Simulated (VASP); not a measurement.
# GdCd (F-43m) in VASP: single point with r2SCAN

Aim: the single point of GdCd with r2SCAN.

Program: VASP 6.6.1. These are calculated values, not measurements. Logs are shortened: lines on timing, memory, paths and dates and some standing lists are left out, and cuts for length are marked.

## Step 1: The cell of the first run

It takes space group F-43m (No. 216, cubic). The conventional cell has a = 6.877 Å, b = 6.877 Å, c = 6.877 Å, α = 90.00°, β = 90.00°, γ = 90.00°. Gd (site symmetry -43m) has 4 Cd at 2.98 Å within 3.9 Å. Cd (site symmetry -43m) has 4 Gd at 2.98 Å within 3.9 Å.

## Step 2: Single point, r2SCAN, collinear spin, ferromagnetic start

Input file POSCAR:

```
GdCd
1.0
    0.0000000000      3.4383690931      3.4383690931
    3.4383690931      0.0000000000      3.4383690931
    3.4383690931      3.4383690931      0.0000000000
Gd Cd
1 1
Direct
    0.0000000000      0.0000000000      0.0000000000
    0.2500000000      0.2500000000      0.2500000000
```

Input file INCAR.step1:

```
SYSTEM = GdCd
  ALGO = Normal
  EDIFF = 1E-5
  ENCUT = 800
  GGA = PE
  GGA_COMPAT = .False.
  ISMEAR = 1
  ISPIN = 2
  LASPH = .True.
  LCHARG = .False.
  LMAXMIX = 6
  LREAL = .False.
  LWAVE = .True.
  MAGMOM = 7 0
  NBANDS = 26
  NELM = 200
  PREC = Accurate
  SIGMA = 0.05
```

Input file INCAR.step2:

```
SYSTEM = GdCd
  ALGO = Normal
  EDIFF = 1E-6
  ENCUT = 800
  GGA_COMPAT = .False.
  ISIF = 2
  ISMEAR = 1
  ISPIN = 2
  ISTART = 1
  LASPH = .True.
  LCHARG = .True.
  LELF = .True.
  LMAXMIX = 6
  LMIXTAU = .True.
  LORBIT = 11
  LREAL = .False.
  LVHAR = .True.
  LWAVE = .False.
  MAGMOM = 7 0
  METAGGA = R2SCAN
  NBANDS = 26
  NELM = 200
  PREC = Accurate
  SIGMA = 0.05
```

Input file KPOINTS:

```
k-points
0
Gamma
  6 6 6
  0 0 0
```

Potentials or basis: VASP PAW PBE potentials, release 64 (Gd, Cd).

On the command line:

```bash
$ cat potpaw_PBE.64/Gd/POTCAR potpaw_PBE.64/Cd/POTCAR > POTCAR
$ cp INCAR.step1 INCAR
$ mpirun -np 1 vasp_std > vasp.out
$ cp INCAR.step2 INCAR
$ mpirun -np 1 vasp_std > vasp.out
```

OUTCAR:

```text
SYSTEM = GdCd
   EDIFF = 1E-6
   ENCUT = 800
   ISIF = 2
   ISMEAR = 1
   ISPIN = 2
   ISTART = 1
   LASPH = .True.
   LORBIT = 11
   LREAL = .False.
   METAGGA = R2SCAN
   NELM = 200
   PREC = Accurate

 ion  position               nearest neighbor table
   1  0.000  0.000  0.000-   2 2.98   2 2.98   2 2.98   2 2.98
   2  0.250  0.250  0.250-   1 2.98   1 2.98   1 2.98   1 2.98

  LATTYP: Found a face centered cubic cell.
 ALAT       =     6.8767381862

  Lattice vectors:

 A1 = (   0.0000000000,   3.4383690931,   3.4383690931)
 A2 = (   3.4383690931,   0.0000000000,   3.4383690931)
 A3 = (   3.4383690931,   3.4383690931,   0.0000000000)

Analysis of symmetry for initial positions (statically):
=====================================================================
 Subroutine PRICEL returns:
 Original cell was already a primitive cell.

 Routine SETGRP: Setting up the symmetry group for a
 face centered cubic supercell.

 Subroutine GETGRP returns: Found 24 space group operations
 (whereof 24 operations were pure point group operations)
 out of a pool of 48 trial point group operations.

The static configuration has the point symmetry T_d .

Analysis of symmetry for dynamics (positions and initial velocities):
=====================================================================
 Subroutine PRICEL returns:
 Original cell was already a primitive cell.

 Routine SETGRP: Setting up the symmetry group for a
 face centered cubic supercell.

 Subroutine GETGRP returns: Found 24 space group operations
 (whereof 24 operations were pure point group operations)
 out of a pool of 48 trial point group operations.

The dynamic configuration has the point symmetry T_d .

Analysis of structural, dynamic, and magnetic symmetry:
=====================================================================
 Subroutine PRICEL returns:
 Original cell was already a primitive cell.

 Routine SETGRP: Setting up the symmetry group for a
 face centered cubic supercell.

 Subroutine GETGRP returns: Found 24 space group operations
 (whereof 24 operations were pure point group operations)
 out of a pool of 48 trial point group operations.

The overall configuration has the point symmetry T_d .

 Subroutine INISYM returns: Found 24 space group operations
 (whereof 24 operations are pure point group operations),
 and found     1 'primitive' translations

[... 108 lines left out ...]
  Thomas-Fermi vector in A             =   2.310629
   LORBIT       =     11    0 simple, 1 ext, 2 COOP (PROOUT), +10 PAW based schemes
   METAGGA = R2SCAN    functional components
   LHFCALC =     F    Hartree Fock is set to
   AEXX    =    0.0000 exact exchange contribution
   IVDW    =     0    specifies the selected vdW correction
   LEPSILON=     F    determine dielectric tensor
   LRPA    =     F    only Hartree local field effects (RPA)
 spin polarized calculation
 Methfessel and Paxton  Order N= 1 SIGMA  =   0.05
  energy-cutoff  :      800.00
  volume of cell :       81.30
 maximum number of plane-waves:      4279
 NGX is ok and might be reduce to    48
   NGX = 23   NGY = 23   NGZ = 23

 number of electron      29.9999997 magnetization       8.0539898

 Free energy of the ion-electron system (eV)
  ---------------------------------------------------
  ext. energy  EPLUGINS =         0.00000000
  ---------------------------------------------------
  free energy    TOTEN  =       -59.75740009 eV

  energy without entropy =      -59.75818180  energy(sigma->0) =      -59.75766066

 E-fermi :   0.8488     XC(G=0):  -8.9374

 val. band max:        0.8312782575   @ k =  -0.3333   0.3333   0.0000
 cond. band min:       0.9203705650   @ k =   0.3333   0.1667   0.0000
 fundamental gap:      0.0890923075
 Fermi energy:         0.8488364054

 spin component 1

 k-point     1 :       0.0000    0.0000    0.0000
  band No.  band energies     occupation
      1     -47.2075      1.00000
      2     -23.8726      1.00000
      3     -23.8726      1.00000
      4     -23.8726      1.00000
      5      -8.4241      1.00000
      6      -8.4241      1.00000
[... 453 lines left out ...]
     25       4.6793      0.00000
     26       9.0083      0.00000
 Fermi energy:         0.8488364054

 spin component 2

 k-point     1 :       0.0000    0.0000    0.0000
  band No.  band energies     occupation
      1     -43.2593      1.00000
      2     -21.0370      1.00000
      3     -21.0370      1.00000
      4     -21.0370      1.00000
      5      -8.3736      1.00000
      6      -8.3736      1.00000
[... 453 lines left out ...]
     25       6.0208      0.00000
     26       9.7065      0.00000

------------------------ aborting loop because EDIFF is reached ----------------------------------------

  FORCE on cell =-STRESS in cart. coord.  units (eV):
  Direction    XX          YY          ZZ          XY          YZ          ZX
  --------------------------------------------------------------------------------------
  -------------------------------------------------------------------------------------
  Total        0.0327755      0.0327755      0.0327755     -0.0000000     -0.0000000     -0.0000000
  in kB        0.6459108      0.6459108      0.6459108     -0.0000000     -0.0000000     -0.0000000
  external PRESSURE =       0.6459108 kB  Pullay stress =       0.0000000 kB

 VOLUME and BASIS-vectors are now :
 -----------------------------------------------------------------------------
  energy-cutoff  :      800.00
  volume of cell :       81.30
      direct lattice vectors                 reciprocal lattice vectors
     0.000000000  3.438369093  3.438369093    -0.145417780  0.145417780  0.145417780
     3.438369093  0.000000000  3.438369093     0.145417780 -0.145417780  0.145417780
     3.438369093  3.438369093  0.000000000     0.145417780  0.145417780 -0.145417780

 POSITION                                       TOTAL-FORCE (eV/Angst)
 -----------------------------------------------------------------------------------
      0.00000      0.00000      0.00000        -0.000000     -0.000000     -0.000000
      1.71918      1.71918      1.71918         0.000000      0.000000      0.000000
 -----------------------------------------------------------------------------------
    total drift:                               -0.000000     -0.000000     -0.000000

  FREE ENERGIE OF THE ION-ELECTRON SYSTEM (eV)
  ---------------------------------------------------
  free  energy   TOTEN  =       -59.7574000902 eV

  energy  without entropy=      -59.7581818005  energy(sigma->0) =      -59.75766066

 total charge

# of ion       s       p       d       f       tot
--------------------------------------------------
    1        2.062   5.602   0.540   6.950  15.154
    2        0.719   0.309   9.421   0.000  10.449
--------------------------------------------------
tot          2.782   5.911   9.961   6.950  25.603

 magnetization (x)

# of ion       s       p       d       f       tot
--------------------------------------------------
    1        0.012  -0.131   0.310   6.893   7.084
    2       -0.021   0.113  -0.013   0.000   0.080
--------------------------------------------------
tot         -0.009  -0.018   0.297   6.893   7.163
```

OUTCAR.step1:

```text
SYSTEM = GdCd
   EDIFF = 1E-5
   ENCUT = 800
   GGA = PE
   ISMEAR = 1
   ISPIN = 2
[... 1159 lines left out ...]
      0.00000      0.00000      0.00000         0.000000      0.000000      0.000000
      1.71918      1.71918      1.71918        -0.000000     -0.000000     -0.000000
 -----------------------------------------------------------------------------------
    total drift:                               -0.000000     -0.000000     -0.000000

  FREE ENERGIE OF THE ION-ELECTRON SYSTEM (eV)
  ---------------------------------------------------
  free  energy   TOTEN  =       -11.1821543249 eV

  energy  without entropy=      -11.1843188650  energy(sigma->0) =      -11.18287584
```

Wall time 7.6 min (1 thread of Intel Xeon 6975P-C (Granite Rapids), shared host); peak memory 0.53 GiB.

Results:

- Free energy: -59.7574 eV
- Pressure: 0.1 GPa
- Net moment: 8.05 μB per cell
- Site moments: Gd +7.08; Cd +0.08 μB
- Valence electrons inside the program's atomic spheres: Gd 15.15; Cd 10.45

Levels at points of the mesh, in eV from the Fermi level:
Spin up:
```
           k point  band 15  band 16  band 17  band 18  band 19  band 20  band 21  band 22  band 23  band 24
(0.00, 0.00, 0.00)    -6.52    -6.52    -5.77    -0.36    -0.36    -0.36     1.80     1.80     5.16     7.31
(0.50, 0.00, 0.00)    -6.51    -6.50    -4.36    -1.57    -0.03    -0.03     2.08     2.08     2.10     4.97
(0.50, 0.50, 0.00)    -6.51    -6.51    -3.74    -1.93     0.50     1.15     1.15     2.12     2.26     2.69
```
Spin down:
| k point | band 8 | band 9 | band 10 | band 11 | band 12 | band 13 | band 14 | band 15 |
| --- | --- | --- | --- | --- | --- | --- | --- | --- |
| (0.00, 0.00, 0.00) | -9.22 | -9.22 | -5.16 | 0.54 | 0.54 | 0.54 | 0.64 | 0.76 |
| (0.50, 0.00, 0.00) | -9.21 | -9.21 | -3.65 | -0.91 | 0.61 | 0.61 | 0.68 | 0.74 |
| (0.50, 0.50, 0.00) | -9.23 | -9.19 | -3.03 | -1.15 | 0.65 | 0.65 | 0.73 | 0.73 |

Caveat: the PAW data sets were made with another functional, which shifts forces and pressure a little; spin-orbit coupling is left out, which moves the levels of the heavy elements; semilocal functionals describe open f shells poorly, which spoils levels, moments and volumes. The state reached can hang on the start; a lower one may exist.
